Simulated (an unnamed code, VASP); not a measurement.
## Cross-check of SnS2 (1T SnS2 monolayer) between VASP and the unnamed code

Wanted: the spread between two codes on one cell, functional and k mesh. Of the first pair: The structure shown is the end of the unnamed-code relaxation below.

Method: plane waves, with VASP 6.6.1 beside it; PBE, in the unnamed code.

## (1) Starting point

The cell holds 3 atoms: 1 Sn and 2 S. Its edges and angles: a = 3.702 Å, b = 3.702 Å, c = 15.820 Å, α = 90.0°, β = 90.0°, γ = 120.0°. As first built, before any earlier steps moved the atoms or strained the cell (in the runner's words): own sheet built from covalent radii; start for a relaxation. Vacuum lies along c.

## (2) the unnamed code: relaxation, PBE

The unnamed code runs on its default PAW (the set named soft_2) files.

This run makes the geometry at which the two programs are then compared.

input.yaml reads:

```yaml
crystal:
  lattice:
    - [3.7016189926, 0.0, 0.0]
    - [-1.8508094963, 3.2056960827, 0.0]
    - [0.0, 0.0, 15.82]
  atoms:
    - { symbol: Sn, position: [0.0, 0.0, 0.5] }
    - { symbol: S, position: [0.3333333333, 0.6666666667, 0.5934739735] }
    - { symbol: S, position: [0.6666666667, 0.3333333333, 0.4065260265] }
kpoints:
  mp_grid: { grid: [8, 8, 1] }
scf:
  occupations: { method: fermi_dirac, width: 0.05 }
  max_iter: 100
hamiltonian:
  xc: pbe
relax:
  adjacent_minimum: "off"
  f_tol: 0.01
  max_steps: 60
  cell: { fix: [c, alpha, beta] }
```

The run is started by

```sh
$ dft run input.yaml --threads 4 --pin off --max-ram 10240MiB --backend cpu --events-out ev --progress --plain --runs-dir out
```

Numbers of over 12 decimals in the logs are rounded to 6 here.

The log of the run:

```text
Engine: dft, aarch64-unknown-linux-gnu
Pseudopotentials: kind: paw
Pseudopotential: Sn, paw, valence charge 14, recommended cutoff 420 eV (normal), Sn.paw
Pseudopotential: S, paw, valence charge 6, recommended cutoff 420 eV (normal), S.paw
Functional definition: PBE
  parameter kappa = 0.804
  parameter beta = 0.066725
  exchange = pbe_x(kappa = kappa, mu = beta*pi^2/3)
  correlation = pbe_c(beta = beta)
Crystal: 3 atoms, lattice volume = 187.724 Å³
Basis set: ecut = 420 eV, 3677 PW (Γ), exchange–correlation on 50×50×216 points (8 copies of the dense FFT grid, shifted against one another)
Bands: 17, of which v1, the nominal top of the filled ones, is band 13 counted from 1 (12 counted from 0)
Symmetry: 12 space group operations
Space group: P-3m1 (ITA 164), of the structure as read, at distance tolerance 5.7e-5 Å
k-points: 10 of 64
Non-local potential: Sn, projectors of the file, l = 0: 2, l = 1: 2, l = 2: 2, l = 3: 2
Non-local potential: S, projectors of the file, l = 0: 2, l = 1: 2, l = 2: 2
PAW form: soft (Blöchl's): semilocal exchange-correlation on the pseudo side does not see the compensation charge
PAW one-centre angular grid: Sn, 590 points (default); XC on 64 Gauss nodes
PAW one-centre angular grid: S, 110 points (default); XC on 64 Gauss nodes
Initial density: superposition of atomic densities (neutral atoms: chi_scale 0, normalization atom), corrected by the library's trained network
Initial wavefunctions: pseudopotential atomic-orbital guess
Functional: x = pbe(κ = 0.804, μ = 0.219515), c = pbe(β = 0.066725)
SCF iter   1: F=—  HF=-7829.478426 eV  |F-HF|=—  |Δ(HF+E_count)|=         —  Δρ=1.09e-3  dr2=4.78e-3  ethr=1.77e-3  ⟨swp⟩=7.9  Hψ=1151  notcnv=0
preconditioner: auto → none  [insulator: Δε(μ)=1.560 eV  Ē_g=15.869 eV  σ=0.050 eV  W_gap=1.00  n_scr=14 (ndim 8)  ℏωp=13.8 eV  f_vac=0.601  D(μ)=0.00/eV (n_scr^D=0)  ε∞_Penn≈1.8]
SCF iter   2: F=—  HF=-7829.476572 eV  |F-HF|=—  |Δ(HF+E_count)|=   1.85e-3  Δρ=5.82e-4  dr2=1.36e-3  ethr=1.84e-5  ⟨swp⟩=3.0  Hψ=407  notcnv=0
SCF iter   3: F=—  HF=-7829.476709 eV  |F-HF|=—  |Δ(HF+E_count)|=   1.38e-4  Δρ=2.63e-4  dr2=2.51e-4  ethr=5.24e-6  ⟨swp⟩=2.1  Hψ=230  notcnv=0
SCF iter   4: F=—  HF=-7829.477024 eV  |F-HF|=—  |Δ(HF+E_count)|=   3.15e-4  Δρ=1.54e-4  dr2=5.11e-5  ethr=9.63e-7  ⟨swp⟩=2.5  Hψ=297  notcnv=0
SCF iter   5: F=—  HF=-7829.477331 eV  |F-HF|=—  |Δ(HF+E_count)|=   3.07e-4  Δρ=6.18e-5  dr2=6.82e-6  ethr=1.97e-7  ⟨swp⟩=2.3  Hψ=229  notcnv=0
SCF iter   6: F=—  HF=-7829.477390 eV  |F-HF|=—  |Δ(HF+E_count)|=   5.86e-5  Δρ=1.63e-5  dr2=3.95e-7  ethr=2.62e-8  ⟨swp⟩=2.6  Hψ=306  notcnv=0
SCF iter   7: F=-7829.477390 eV  HF=-7829.477390 eV  |F-HF|=6.38e-8  |Δ(HF+E_count)|=   1.97e-7  Δρ=6.14e-6  dr2=5.96e-8  ethr=3.85e-10  ⟨swp⟩=5.1  Hψ=671  notcnv=0
SCF 1 converged in 7 iterations: F = -7829.477390 eV  dr2 = 5.96e-8
  greatest PAW one-centre occupation: 0.993 electrons in one spin orbital (limit 2), on the Sn atom at site 0 (counted from 0), in its partial waves of l = 2
relax step   1: F+E_penalty+E_count = -7829.47738965 eV  Δ(F+E_penalty+E_count) = +0.000e0 eV  max|allowed force component| = 5.146e-3 eV/Å  Δτ_max = 0.0000 Å  P = -0.010 GPa  Ω = 187.724 Å³  fix = [c, alpha, beta]  reactions: c -0.013 GPa  (7 SCF iters, dr2 threshold 1.00e-7 eV, accepted)
Initial density: handed on by an earlier stage of this run
Initial wavefunctions: pseudopotential atomic-orbital guess (no wavefunctions were taken with the density)
iter 1 solved again at ethr=1.26e-6 eV; its pass at ethr=3.10e-3 eV (dr2=3.27e-4 eV) is discarded
SCF iter   1: F=—  HF=-7829.477284 eV  |F-HF|=—  |Δ(HF+E_count)|=         —  Δρ=7.99e-6  dr2=8.60e-8  ethr=1.26e-6  ⟨swp⟩=3.4  Hψ=1563  notcnv=0
eigensolver tolerance schedule: the retry pair's looser diagonalisation over-reported the residual by 3801.41 of it (diagonalisation noise at an unbounded share of the residual, at the tolerance the schedule requests for it); recorded, not acted on — ethr = c·dr2/N_el stays at c = 1.0e-1
preconditioner: auto → none  [insulator: Δε(μ)=1.573 eV  Ē_g=15.885 eV  σ=0.050 eV  W_gap=1.00  n_scr=14 (ndim 8)  ℏωp=13.8 eV  f_vac=0.599  D(μ)=0.00/eV (n_scr^D=0)  ε∞_Penn≈1.8]
SCF iter   2: F=—  HF=-7829.477390 eV  |F-HF|=—  |Δ(HF+E_count)|=   1.06e-4  Δρ=1.50e-6  dr2=2.26e-9  ethr=3.31e-10  ⟨swp⟩=3.7  Hψ=431  notcnv=0
SCF iter   3: F=—  HF=-7829.477390 eV  |F-HF|=—  |Δ(HF+E_count)|=  1.64e-11  Δρ=6.08e-7  dr2=3.26e-10  ethr=8.67e-12  ⟨swp⟩=2.0  Hψ=299  notcnv=0
SCF iter   4: F=—  HF=-7829.477390 eV  |F-HF|=—  |Δ(HF+E_count)|=  6.85e-10  Δρ=2.38e-7  dr2=1.50e-10  ethr=1.26e-12  ⟨swp⟩=2.0  Hψ=300  notcnv=0
SCF iter   5: F=-7829.477390 eV  HF=-7829.477390 eV  |F-HF|=5.46e-12  |Δ(HF+E_count)|=  4.82e-11  Δρ=9.18e-8  dr2=1.02e-11  ethr=1.00e-12  ⟨swp⟩=5.9  Hψ=950  notcnv=0
SCF 2 converged in 5 iterations: F = -7829.477390 eV  dr2 = 1.02e-11
relax step   2: F+E_penalty+E_count = -7829.47738968 eV  Δ(F+E_penalty+E_count) = -3.347e-8 eV  max|allowed force component| = 5.123e-3 eV/Å  Δτ_max = 0.0000 Å  P = -0.010 GPa  Ω = 187.724 Å³  fix = [c, alpha, beta]  reactions: c -0.013 GPa  stress off target by 8.13e-3 GPa on what of the cell is left free  SCF on the basis re-selected at this cell (its energy is not comparable with the rows above)  (5 SCF iters)
basis re-selected at this cell: Δ(F+E_penalty+E_count) = -3.347e-8 eV, ΔP = -0.000 GPa vs the last step (what re-selecting the basis moved, of the pressure what is left beyond the Pulay correction that the steps carried, after the strain that the cell walked since its last selection, with what the two solves' SCF thresholds leave and, on support functions, any second-order correction that the steps lacked; it is no m [...]
SCF converged after 5 iterations
Free energy (F): -7829.477390 eV
Harris-Foulkes:  -7829.477390 eV  (|F-HF|=5.46e-12)
Internal energy: -7829.477390 eV  (E = F + TS)
E sigma→0 (E₀):  -7829.477390 eV
Entropy (-TS):   -0.000000 eV (-0.000 meV/atom)
Fermi energy:    -1.259179 eV
--- Per-component energies (eV) ---
  E_band       = -335.088184
  E_kinetic    = 399.071355
  E_local      = -8805.470024  (includes V_loc(G=0)·N_el)
  E_nonlocal   = 26.838477
  E_hartree    = 4343.534223
  E_xc         = -574.013767
  E_vxc        = -267.781739  (∫ρ·V_xc dr)
  E_paw        = -5343.130043  (= ΣΔE_a)
  E_vpaw       = -374.814898  (= ΣTr[D̂ρ^β])
  E_aug_tail   = 0.000003  (compensation charges beyond the density's cutoff)
  E_ewald      = 2123.692387
  E_smearing   = -0.000000  (= −TS)
  E_closure    = -0.000000  (closes the sum)
  Σ components = -7829.477390   (vs F -7829.477390, Δ=0.00e0)
--- Forces (eV/Å), atoms counted from 1 ---
  atom   1  Sn    -0.00000000    -0.00000000     0.00000000
  atom   2  S      0.00000000     0.00000000    -0.00512325
  atom   3  S      0.00000000    -0.00000000     0.00512325
  max |Σ_I F_I| component: 1.85e-17 eV/Å
--- Stress (GPa, compression-positive) ---
       -0.008126       0.000000       0.000000
        0.000000      -0.008126       0.000000
        0.000000       0.000000      -0.012709
  P = ⅓ Tr σ = -0.0097 GPa (-0.097 kbar)
--- Relaxed structure (1 steps of the walk, 1 accepted, 1 SCFs on fresh bases) ---
  F+E_penalty+E_count = -7829.47738968 eV   max|allowed force component| = 5.123e-3 eV/Å   (the final SCF, on the basis selected at the relaxed cell)
  cell:  # Å, volume = 187.7243 Å³
    - [3.701619, 0.0, 0.0]
    - [-1.850809, 3.205696, 0.0]
    - [0.0, 0.0, 15.82]
  atoms:
    - { symbol: Sn, position: [0.0, 0.0, 0.500000] }
    - { symbol: S, position: [0.333333, 0.666667, 0.5934739735] }
    - { symbol: S, position: [0.666667, 0.333333, 0.4065260265] }
```

Wall time 1 s (4 threads of Arm Neoverse V2, shared host); peak memory 0.43 GiB.

The column dr2 measures how far the density is from self-consistency, as an energy; F and HF (Harris–Foulkes) agree once it is small.

## (3) VASP: single point, PBE, cell relaxed in part, pair 1

The same cell, functional, mesh and smearing now go to VASP, with its own data sets.

Lines of VASP's logs that name or quote its potential files are left out.

INCAR reads:

```
SYSTEM = SnS2
PREC = Accurate
ENCUT = 500
EDIFF = 1E-06
NELM = 120
ISMEAR = -1
SIGMA = 0.05
LREAL = .FALSE.
ALGO = Normal
GGA = PE
NBANDS = 19
LORBIT = 11
LWAVE = .FALSE.
LCHARG = .FALSE.
ISIF = 2
LASPH = .TRUE.
GGA_COMPAT = .FALSE.
EFERMI = MIDGAP
```

POSCAR reads:

```
SnS2
1.0
    3.7016189926      0.0000000000      0.0000000000
   -1.8508094963      3.2056960827      0.0000000000
    0.0000000000      0.0000000000     15.8200000000
Sn S
1 2
Direct
    0.0000000000      0.0000000000      0.5000000000
    0.3333333333      0.6666666667      0.5934739735
    0.6666666667      0.3333333333      0.4065260265
```

KPOINTS reads:

```
Automatic mesh
0
Gamma
8 8 1
0 0 0
```

PAW data sets: Sn_d and S (PBE family, release 64).

The run is started by

```sh
$ mpirun -np 1 vasp_std
```

The log of the run:

```text
[banner, memory and clock lines left out]
running    1 mpi-ranks, on    1 nodes
 distrk:  each k-point on    1 cores,    1 groups
 distr:  one band on    1 cores,    1 groups

 POSCAR found type information on POSCAR SnS
 POSCAR found :  2 types and       3 ions
 LDA part: xc-table for (Slater+PW92), standard interpolation
 POSCAR, INCAR and KPOINTS ok, starting setup
 FFT: planning ... GRIDC
 FFT: planning ... GRID_SOFT
 FFT: planning ... GRID
 WAVECAR not read
 entering main loop
       N       E                     dE             d eps       ncg     rms          rms(c)
DAV:   1     0.192580100631E+03    0.19258E+03   -0.11522E+04   404   0.118E+03
DAV:   2     0.881059526390E+01   -0.18377E+03   -0.17735E+03   499   0.265E+02
DAV:   3    -0.129394554973E+02   -0.21750E+02   -0.21660E+02   460   0.106E+02
DAV:   4    -0.137132233918E+02   -0.77377E+00   -0.77292E+00   492   0.233E+01
DAV:   5    -0.137363037753E+02   -0.23080E-01   -0.23079E-01   582   0.381E+00    0.810E+00
DAV:   6    -0.132367599448E+02    0.49954E+00   -0.11280E+00   579   0.112E+01    0.597E+00
DAV:   7    -0.132210365907E+02    0.15723E-01   -0.40979E-01   510   0.413E+00    0.110E+00
DAV:   8    -0.132127235722E+02    0.83130E-02   -0.57429E-02   530   0.238E+00    0.656E-01
DAV:   9    -0.132131999314E+02   -0.47636E-03   -0.40256E-03   419   0.441E-01    0.136E-01
DAV:  10    -0.132132104765E+02   -0.10545E-04   -0.47637E-04   540   0.208E-01    0.880E-02
DAV:  11    -0.132132787257E+02   -0.68249E-04   -0.10986E-04   412   0.674E-02    0.202E-02
DAV:  12    -0.132132966288E+02   -0.17903E-04   -0.63800E-06   535   0.195E-02    0.208E-02
DAV:  13    -0.132133430704E+02   -0.46442E-04   -0.11253E-05   413   0.210E-02    0.948E-03
DAV:  14    -0.132133536448E+02   -0.10574E-04   -0.73736E-07   452   0.617E-03    0.438E-03
DAV:  15    -0.132134094039E+02   -0.55759E-04   -0.68854E-06   403   0.135E-02    0.111E-02
DAV:  16    -0.132134130883E+02   -0.36843E-05   -0.55314E-07   450   0.579E-03    0.537E-03
DAV:  17    -0.132134220345E+02   -0.89463E-05   -0.45766E-07   370   0.453E-03    0.308E-03
DAV:  18    -0.132134250047E+02   -0.29702E-05   -0.44769E-08   396   0.133E-03    0.173E-03
DAV:  19    -0.132134273269E+02   -0.23222E-05   -0.41576E-08   376   0.101E-03    0.618E-04
DAV:  20    -0.132134279966E+02   -0.66961E-06   -0.10226E-08   356   0.551E-04
   1 F= -.13213428E+02 E0= -.13213428E+02  d E =-.404433E-07
```

From OUTCAR (step 3):

```text
ion  position               nearest neighbor table
   1  0.000  0.000  0.500-   2 2.60   3 2.60   2 2.60   3 2.60   3 2.60   2 2.60
   2  0.333  0.667  0.593-   1 2.60   1 2.60   1 2.60
   3  0.667  0.333  0.407-   1 2.60   1 2.60   1 2.60

  LATTYP: Found a hexagonal cell.
 ALAT       =     3.7016189926
 C/A-ratio  =     4.2738056055

 Subroutine GETGRP returns: Found 12 space group operations
 (whereof 12 operations were pure point group operations)

The static configuration has the point symmetry D_3d.

 Found     10 irreducible k-points:

   k-points           NKPTS =     10   k-points in BZ     NKDIM =     10   number of bands    NBANDS=     19

   dimension x,y,z NGX =    28 NGY =   28 NGZ =  120
   dimension x,y,z NGXF=    56 NGYF=   56 NGZF=  240

   ENCUT  =  500.0 eV  36.75 Ry    6.06 a.u.   6.75  6.75 28.84*2*pi/ulx,y,z

   NELECT =      26.0000    total number of electrons

 k-points in reciprocal lattice and weights: Automatic mesh
   0.00000000  0.00000000  0.00000000       0.016
   0.12500000 -0.00000000  0.00000000       0.094
   0.25000000 -0.00000000  0.00000000       0.094
   0.37500000  0.00000000  0.00000000       0.094
   0.50000000 -0.00000000  0.00000000       0.047
   0.12500000  0.12500000  0.00000000       0.094
   0.25000000  0.12500000  0.00000000       0.188
   0.37500000  0.12500000  0.00000000       0.188
   0.25000000  0.25000000  0.00000000       0.094
   0.37500000  0.25000000  0.00000000       0.094

 average (electrostatic) potential at core
       1-109.0457       2 -92.9531       3 -92.9531

 E-fermi :  -1.9097

 k-point     1 :       0.0000    0.0000    0.0000
  band No.  band energies     occupation
    ...
      9      -3.4695      2.00000
     10      -3.1884      2.00000
     11      -3.1884      2.00000
     12      -2.8206      2.00000
     13      -2.8206      2.00000
     14      -0.3923      0.00000
     15       1.0803      0.00000
     16       2.6920      0.00000
     17       2.6920      0.00000
     18       3.6165      0.00000
    ...

 k-point     2 :       0.1250   -0.0000    0.0000
  band No.  band energies     occupation
    ...
      9      -4.2411      2.00000
     10      -3.6093      2.00000
     11      -3.4074      2.00000
     12      -3.3950      2.00000
     13      -2.7216      2.00000
     14       0.0860      0.00000
     15       1.7506      0.00000
     16       2.6092      0.00000
     17       3.0428      0.00000
     18       3.9333      0.00000
    ...

 k-point     3 :       0.2500   -0.0000    0.0000
  band No.  band energies     occupation
    ...
      9      -5.6341      2.00000
     10      -4.3334      2.00000
     11      -4.2410      2.00000
     12      -3.2489      2.00000
     13      -2.7771      2.00000
     14      -0.1790      0.00000
     15       2.1728      0.00000
     16       3.4914      0.00000
     17       3.6513      0.00000
     18       4.2830      0.00000
    ...

  Total       -0.0652033     -0.0652033     -0.0562889     -0.0000000      0.0000000      0.0000000
  in kB       -0.5564932     -0.5564932     -0.4804105     -0.0000000      0.0000000      0.0000000
  external PRESSURE =      -0.5311323 kB  Pullay stress =       0.0000000 kB

  energy-cutoff  :      500.00
  volume of cell :      187.72
      direct lattice vectors                 reciprocal lattice vectors
     3.701618993  0.000000000  0.000000000     0.270152061  0.155972365  0.000000000
    -1.850809496  3.205696083  0.000000000     0.000000000  0.311944730  0.000000000
     0.000000000  0.000000000 15.820000000     0.000000000  0.000000000  0.063211125

 POSITION                                       TOTAL-FORCE (eV/Angst)
 -----------------------------------------------------------------------------------
      0.00000      0.00000      7.91000        -0.000000      0.000000      0.000000
     -0.00000      2.13713      9.38876         0.000000      0.000000     -0.010709
      1.85081      1.06857      6.43124        -0.000000     -0.000000      0.010709
 -----------------------------------------------------------------------------------
    total drift:                               -0.000000      0.000000      0.000000

  FREE ENERGIE OF THE ION-ELECTRON SYSTEM (eV)
  ---------------------------------------------------
  free  energy   TOTEN  =       -13.2134279966 eV

  energy  without entropy=      -13.2134279561  energy(sigma->0) =      -13.21342798

 total charge
# of ion       s       p       d       tot
------------------------------------------
    1        1.020   1.007  10.129  12.156
    2        1.364   2.327   0.000   3.691
    3        1.364   2.327   0.000   3.691
--------------------------------------------------
tot          3.748   5.662  10.129  19.539

[... 3 further parts left out ...]
```

## (4) Side by side

Known differences besides the potentials themselves: the cutoff is 420 eV in the unnamed code and 500 eV in VASP; the unnamed code's pressure holds a Pulay correction, VASP's none. Total energies have different zeros and are not compared.

The two programs side by side:

| quantity | unnamed code | VASP | difference |
| --- | --- | --- | --- |
| pressure (GPa) | -0.01 | -0.05 | +0.04 |
| gap on the k mesh (eV) | 1.573 | 1.572 | +0.001 |

The largest component of a force difference here is 6 meV/Å. A gap on the mesh is an upper bound, since the band edges may lie between its points. Where the cell holds vacuum, a pressure given here is an average over it and none of the material.

## (5) the unnamed code: relaxation, PBE

The two programs are compared at the cell with which this relaxation starts, whose forces are those of its first step.

The structure compared here is the start of the unnamed-code relaxation; VASP solves that cell, so the two are compared at the walk's first step.

input.yaml reads:

```yaml
crystal:
  lattice:
    - [3.34768, 0.0, 0.0]
    - [-1.67384, 2.899176, 0.0]
    - [0.0, 0.0, 15.82]
  atoms:
    - { symbol: Sn, position: [0.0, 0.0, 0.5] }
    - { symbol: S, position: [0.33333333, 0.66666667, 0.58899497] }
    - { symbol: S, position: [0.66666667, 0.33333333, 0.41100503] }
kpoints:
  mp_grid: { grid: [6, 6, 1] }
scf:
  occupations: { method: fermi_dirac, width: 0.05 }
  max_iter: 100
hamiltonian:
  xc: pbe
relax:
  adjacent_minimum: "off"
  f_tol: 0.05
  max_steps: 40
  cell: { fix: [c, alpha, beta] }
```

The run is started by

```sh
$ dft run input.yaml --threads 4 --pin off --max-ram 10240MiB --backend cpu --events-out ev --progress --plain --runs-dir out
```

The log of the run:

```text
[...]
Crystal: 3 atoms, lattice volume = 153.541 Å³
Basis set: ecut = 420 eV, 3029 PW (Γ), exchange–correlation on 48×48×216 points (8 copies of the dense FFT grid, shifted against one another)
Bands: 17, of which v1, the nominal top of the filled ones, is band 13 counted from 1 (12 counted from 0)
Symmetry: 12 space group operations
[...]
k-points: 7 of 36
[...]
-0.000000      -0.000000      -0.024034
  P = ⅓ Tr σ = -0.0010 GPa (-0.010 kbar)
--- Relaxed structure (5 steps of the walk, 5 accepted, 1 SCFs on fresh bases) ---
[...]
cell:  # Å, volume = 187.7243 Å³
    - [3.701619, 0.0, 0]
    - [-1.850809, 3.205696, 0]
    - [0, 0, 15.82]
  atoms:
    - { symbol: Sn, position: [0, 0, 0.500000] }
    - { symbol: S, position: [0.333333, 0.666667, 0.593474] }
    - { symbol: S, position: [0.666667, 0.333333, 0.406526] }
[key lines of the parts left out:]
SCF converged after 7 iterations
Free energy (F): -7829.472485 eV
Fermi energy:    -1.262733 eV
```

Elapsed: 2.1 s, on 4 threads of Arm Neoverse V2, shared host; peak memory 0.42 GiB.

(Part 1 of 2 ends here.)

[Lines on the potential files, build, host, timing and source positions are cut from VASP's logs without a mark.]

[Logs are printed without paths, hosts, clocks, repeated set-up lines and the standing remarks that a program may print on its own settings, such as how far it seeks lower states.]

[Hosts, paths, dates, database ids (printed as entryN), source tags and the programs' standing remarks are cut or masked in the printed files.]

[VASP runs that did not converge can be left out without a line of their own.]
